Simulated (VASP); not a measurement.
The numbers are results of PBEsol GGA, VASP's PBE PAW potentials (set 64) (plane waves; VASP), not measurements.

VASP ran on this input.

INCAR:
```
ALGO = Normal
EDIFF = 1E-6
EDIFFG = -0.02
ENCUT = 520
GGA = PS
IBRION = 2
ISIF = 3
ISMEAR = 0
LASPH = .TRUE.
LCHARG = .FALSE.
LMAXMIX = 4
LREAL = .FALSE.
LWAVE = .FALSE.
NELM = 100
NSW = 60
PREC = Accurate
SIGMA = 0.05
SYSTEM = Nb2O5
```

KPOINTS:
```
Automatic mesh
0
Gamma
6 6 5
0 0 0
```

### POSCAR
```
Nb2O5
1.0
  6.4195153532  -1.9103980495   0.0067311089
  6.4195153532   1.9103980495   0.0067311089
 -0.0539112744   0.0000000000   3.9594724148
Nb O
2 5
Cartesian
 10.9047779462   0.0000000000   3.7140651230
  1.8803414858  -0.0000000000   0.2588695096
 10.9005744039   0.0000000000   1.9282036662
  1.8845450281  -0.0000000000   2.0447309664
 12.8390307064   0.0000000000   0.0134622178
  8.7924981827  -0.0000000000   0.0301486324
  3.9926212493  -0.0000000000   3.9427860002
```

POTCAR, in this order: Nb_sv O (PBE.64 set). Program: vasp_std.

The run wrote:

OSZICAR:
```
       N       E                     dE             d eps       ncg     rms          rms(c)
DAV:   1     0.621031077740E+03    0.62103E+03   -0.31606E+04  3638   0.169E+03
DAV:   2    -0.305527466890E+02   -0.65158E+03   -0.64118E+03  5032   0.608E+02
DAV:   3    -0.775167845166E+02   -0.46964E+02   -0.46819E+02  5228   0.150E+02
DAV:   4    -0.812098019173E+02   -0.36930E+01   -0.36899E+01  6340   0.370E+01
DAV:   5    -0.813134904505E+02   -0.10369E+00   -0.10368E+00  5683   0.449E+00    0.266E+01
DAV:   6    -0.673885634185E+02    0.13925E+02   -0.96800E+01  5502   0.619E+01    0.993E+00
DAV:   7    -0.669237222309E+02    0.46484E+00   -0.86523E+00  5664   0.187E+01    0.544E+00
DAV:   8    -0.668962554820E+02    0.27467E-01   -0.79621E-01  5723   0.641E+00    0.217E+00
DAV:   9    -0.668941514827E+02    0.21040E-02   -0.18350E-01  4939   0.283E+00    0.595E-01
DAV:  10    -0.668961226102E+02   -0.19711E-02   -0.18037E-02  5972   0.106E+00    0.323E-01
DAV:  11    -0.668974055898E+02   -0.12830E-02   -0.36394E-03  4811   0.466E-01    0.749E-02
DAV:  12    -0.668978406785E+02   -0.43509E-03   -0.55375E-04  5172   0.195E-01    0.429E-02
DAV:  13    -0.668979940322E+02   -0.15335E-03   -0.18383E-04  5052   0.851E-02    0.139E-02
DAV:  14    -0.668980191669E+02   -0.25135E-04   -0.37814E-05  4924   0.407E-02    0.743E-03
DAV:  15    -0.668980229419E+02   -0.37750E-05   -0.12715E-05  4522   0.226E-02    0.471E-03
DAV:  16    -0.668980231538E+02   -0.21194E-06   -0.19233E-06  3468   0.112E-02
   1 F= -.66898023E+02 E0= -.66898023E+02  d E =-.668980E+02
       N       E                     dE             d eps       ncg     rms          rms(c)
DAV:   1    -0.668990066579E+02   -0.98372E-03   -0.12142E-01  3936   0.295E+00    0.207E-01
DAV:   2    -0.668985196106E+02    0.48705E-03   -0.76833E-03  4179   0.736E-01    0.123E-01
DAV:   3    -0.668982113536E+02    0.30826E-03   -0.12409E-03  4827   0.280E-01    0.519E-02
DAV:   4    -0.668981701849E+02    0.41169E-04   -0.26563E-04  6476   0.117E-01    0.247E-02
DAV:   5    -0.668981674345E+02    0.27503E-05   -0.29980E-05  4935   0.390E-02    0.129E-02
DAV:   6    -0.668981685413E+02   -0.11068E-05   -0.10158E-05  5387   0.218E-02    0.796E-03
DAV:   7    -0.668981691522E+02   -0.61093E-06   -0.14868E-06  2922   0.105E-02
   2 F= -.66898169E+02 E0= -.66898169E+02  d E =-.145998E-03
       N       E                     dE             d eps       ncg     rms          rms(c)
DAV:   1    -0.668983359380E+02   -0.16740E-03   -0.14982E-02  3936   0.104E+00    0.730E-02
DAV:   2    -0.668982765252E+02    0.59413E-04   -0.95021E-04  4117   0.258E-01    0.437E-02
DAV:   3    -0.668982384109E+02    0.38114E-04   -0.15587E-04  4790   0.988E-02    0.185E-02
DAV:   4    -0.668982330323E+02    0.53786E-05   -0.32946E-05  6162   0.416E-02    0.860E-03
DAV:   5    -0.668982321278E+02    0.90454E-06   -0.36187E-06  3854   0.138E-02
   3 F= -.66898232E+02 E0= -.66898232E+02  d E =-.208974E-03
       N       E                     dE             d eps       ncg     rms          rms(c)
DAV:   1    -0.668983218488E+02   -0.88817E-04   -0.56999E-02  3735   0.204E+00    0.862E-02
DAV:   2    -0.668985122899E+02   -0.19044E-03   -0.47485E-03  4244   0.529E-01    0.514E-02
DAV:   3    -0.668984912745E+02    0.21015E-04   -0.24831E-04  5442   0.123E-01    0.296E-02
DAV:   4    -0.668984770015E+02    0.14273E-04   -0.51448E-05  6265   0.587E-02    0.140E-02
DAV:   5    -0.668984750557E+02    0.19458E-05   -0.12457E-05  5114   0.268E-02    0.654E-03
DAV:   6    -0.668984755019E+02   -0.44625E-06   -0.28120E-06  3471   0.131E-02
   4 F= -.66898476E+02 E0= -.66898476E+02  d E =-.243374E-03
       N       E                     dE             d eps       ncg     rms          rms(c)
DAV:   1    -0.668981225138E+02    0.35254E-03   -0.19582E-01  3751   0.379E+00    0.159E-01
DAV:   2    -0.668987724388E+02   -0.64993E-03   -0.16166E-02  4210   0.976E-01    0.951E-02
DAV:   3    -0.668986996978E+02    0.72741E-04   -0.84254E-04  5496   0.225E-01    0.545E-02
DAV:   4    -0.668986520148E+02    0.47683E-04   -0.17894E-04  6255   0.109E-01    0.263E-02
DAV:   5    -0.668986453934E+02    0.66214E-05   -0.43005E-05  5307   0.492E-02    0.125E-02
DAV:   6    -0.668986465636E+02   -0.11702E-05   -0.10704E-05  5465   0.236E-02    0.625E-03
DAV:   7    -0.668986470545E+02   -0.49090E-06   -0.24699E-06  3476   0.117E-02
   5 F= -.66898647E+02 E0= -.66898647E+02  d E =-.414927E-03
       N       E                     dE             d eps       ncg     rms          rms(c)
DAV:   1    -0.668989207216E+02   -0.27416E-03   -0.54904E-02  3640   0.197E+00    0.110E-01
DAV:   2    -0.668988715071E+02    0.49214E-04   -0.36889E-03  4174   0.495E-01    0.642E-02
DAV:   3    -0.668988125355E+02    0.58972E-04   -0.33484E-04  5395   0.139E-01    0.334E-02
DAV:   4    -0.668987908672E+02    0.21668E-04   -0.66422E-05  5642   0.626E-02    0.132E-02
DAV:   5    -0.668987876209E+02    0.32463E-05   -0.15698E-05  5732   0.310E-02    0.513E-03
DAV:   6    -0.668987879826E+02   -0.36172E-06   -0.19302E-06  2826   0.108E-02
   6 F= -.66898788E+02 E0= -.66898788E+02  d E =-.140928E-03
       N       E                     dE             d eps       ncg     rms          rms(c)
DAV:   1    -0.668987936559E+02   -0.60350E-05   -0.11167E-03  3660   0.280E-01    0.154E-02
DAV:   2    -0.668987924417E+02    0.12142E-05   -0.75868E-05  4193   0.710E-02    0.903E-03
DAV:   3    -0.668987913755E+02    0.10661E-05   -0.66962E-06  4882   0.197E-02    0.473E-03
DAV:   4    -0.668987909165E+02    0.45909E-06   -0.98855E-07  2236   0.939E-03
   7 F= -.66898791E+02 E0= -.66898791E+02  d E =-.143862E-03
       N       E                     dE             d eps       ncg     rms          rms(c)
DAV:   1    -0.668988922405E+02   -0.10086E-03   -0.12158E-02  4045   0.943E-01    0.665E-02
DAV:   2    -0.668988819307E+02    0.10310E-04   -0.85495E-04  4512   0.233E-01    0.336E-02
DAV:   3    -0.668988645269E+02    0.17404E-04   -0.61265E-05  6018   0.700E-02    0.106E-02
DAV:   4    -0.668988633071E+02    0.12198E-05   -0.15486E-05  5970   0.201E-02    0.663E-03
DAV:   5    -0.668988631084E+02    0.19870E-06   -0.70903E-07  2298   0.710E-03
   8 F= -.66898863E+02 E0= -.66898863E+02  d E =-.721920E-04
       N       E                     dE             d eps       ncg     rms          rms(c)
DAV:   1    -0.668990269744E+02   -0.16367E-03   -0.50184E-02  4042   0.192E+00    0.135E-01
DAV:   2    -0.668989771964E+02    0.49778E-04   -0.34662E-03  4429   0.471E-01    0.669E-02
DAV:   3    -0.668989075810E+02    0.69615E-04   -0.25188E-04  5968   0.142E-01    0.209E-02
DAV:   4    -0.668989044698E+02    0.31112E-05   -0.62844E-05  6475   0.401E-02    0.141E-02
DAV:   5    -0.668989048824E+02   -0.41258E-06   -0.29568E-06  4039   0.128E-02
   9 F= -.66898905E+02 E0= -.66898905E+02  d E =-.113966E-03
       N       E                     dE             d eps       ncg     rms          rms(c)
DAV:   1    -0.668989238718E+02   -0.19402E-04   -0.14834E-02  4044   0.953E-01    0.257E-02
DAV:   2    -0.668989670729E+02   -0.43201E-04   -0.60689E-04  4646   0.199E-01    0.163E-02
DAV:   3    -0.668989657491E+02    0.13238E-05   -0.21720E-05  5794   0.336E-02    0.993E-03
DAV:   4    -0.668989646956E+02    0.10534E-05   -0.31291E-06  3531   0.173E-02    0.327E-03
DAV:   5    -0.668989647595E+02   -0.63859E-07   -0.10930E-06  2537   0.106E-02
  10 F= -.66898965E+02 E0= -.66898965E+02  d E =-.598771E-04
```

File OUTCAR:
```
------------------------ aborting loop because EDIFF is reached ----------------------------------------
  FORCE on cell =-STRESS in cart. coord.  units (eV):
  Direction    XX          YY          ZZ          XY          YZ          ZX
  --------------------------------------------------------------------------------------
  Total       -0.1181553     -0.1079177     -0.0017938      0.0000000      0.0000000     -0.0036132
  in kB       -1.9495567     -1.7806375     -0.0295969      0.0000000      0.0000000     -0.0596171
  external PRESSURE =      -1.2532637 kB  Pullay stress =       0.0000000 kB
  volume of cell :       97.10
      direct lattice vectors                 reciprocal lattice vectors
     6.435323436 -1.910056511  0.010848738     0.077694465 -0.261772360  0.001012969
     6.435323436  1.910056511  0.010848738     0.077694465  0.261772360  0.001012969
    -0.051496482  0.000000000  3.949768535    -0.000426803  0.000000000  0.253173828
 POSITION                                       TOTAL-FORCE (eV/Angst)
 -----------------------------------------------------------------------------------
     10.93584      0.00000      3.72476         0.000250      0.000000      0.006046
      1.88331      0.00000      0.24670        -0.000250      0.000000     -0.006046
     10.92852      0.00000      1.93576         0.000406      0.000000      0.015146
      1.89063      0.00000      2.03571        -0.000406      0.000000     -0.015146
      0.00000     -0.00000      0.00000         0.000000      0.000000      0.000000
      8.81388      0.00000      0.03514         0.001914      0.000000     -0.011126
      4.00527      0.00000      3.93632        -0.001914      0.000000      0.011126
 -----------------------------------------------------------------------------------
    total drift:                               -0.000000     -0.000000     -0.000000
  FREE ENERGIE OF THE ION-ELECTRON SYSTEM (eV)
  ---------------------------------------------------
  free  energy   TOTEN  =       -66.8989647595 eV

  energy  without entropy=      -66.8989647595  energy(sigma->0) =      -66.89896476

 reached required accuracy - stopping structural energy minimisation
```
(Selected blocks of OUTCAR.)

File CONTCAR:
```
Nb2O5
   1.00000000000000
     6.4353234358961133   -1.9100565113969901    0.0108487375549315
     6.4353234358961133    1.9100565113969901    0.0108487375549315
    -0.0514964815520146    0.0000000000000000    3.9497685350105414
  Nb              O
     2     5
Direct
     0.8534272614742698    0.8534272614742698    0.9383447320034978
     0.1465727385257302    0.1465727385257302    0.0616552679965022
     0.8510465265730780    0.8510465265730780    0.4854193243797804
     0.1489534734269219    0.1489534734269219    0.5145806756202197
     0.0000000000000000    0.0000000000000000    0.0000000000000000
     0.6848252232575209    0.6848252232575209    0.0051356474081931
     0.3151747767424791    0.3151747767424791    0.9948643525918069
```

The structure comes from a computed database's Nb2O5 entry (C2/m); how it stands against other phases isn't given here. This run relaxes it. Symmetry was kept, so distortions that lower it aren't found. The start is the result of an earlier pass.
